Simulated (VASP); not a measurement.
A convergence study with VASP on Er (space group no. 194 when undisturbed): the smearing width SIGMA (eV) is varied, all else stays as given below, so the limit is that of these other settings. One atom is moved off its site, so that forces are finite.

```xyz
2
Lattice="1.7711 -3.0676 0.0000 1.7711 3.0676 0.0000 0.0000 0.0000 5.5621" Properties=species:S:1:pos:R:3 pbc="T T T"
Er     1.7711     1.0225     1.4405
Er     1.7711    -1.0225     4.1715
```
Starting moments (μB, in the order of the record's atoms Er Er): 3.0 3.0.

Level of theory: PBEsol GGA, VASP's PBE PAW potentials (set 64) (plane waves; VASP). The last row used: 300 eV cut-off, 18×18×10 Γ-centred mesh, first-order Methfessel-Paxton smearing of 0.050 eV, potentials Er.

| setting | E (eV/atom) | pressure (GPa) | largest force (eV/Å) | moment (μB per two-atom cell) | irreducible k-points |
|---|---|---|---|---|---|
| SIGMA = 1.0 | -5.3718 | -0.45 | 0.199 | 5.106 | 330 |
| SIGMA = 0.5 | -5.2362 | -1.07 | 0.189 | 4.681 | 330 |
| SIGMA = 0.3 | -5.2349 | -0.26 | 0.183 | 4.548 | 330 |
| SIGMA = 0.1 | -5.2200 | -1.70 | 0.177 | 4.535 | 330 |
| SIGMA = 0.05 | -5.2201 | -1.82 | 0.184 | 4.547 | 330 |

Left out are rungs that failed or repeat a setting and relaxations that didn't move; long series are thinned to 24 rows.

The structure is a typed Er crystal (space group no. 194). The cell was not relaxed at this level, it is distorted from the ideal structure. The spin order is the ferromagnetic one that the start imposed; others were not tried in this run. The 4f electrons are in the valence, with no Hubbard U and no spin–orbit coupling. A plain GGA describes such localised 4f shells poorly, so the rows show how this model responds to smearing, not reliable properties of erbium.
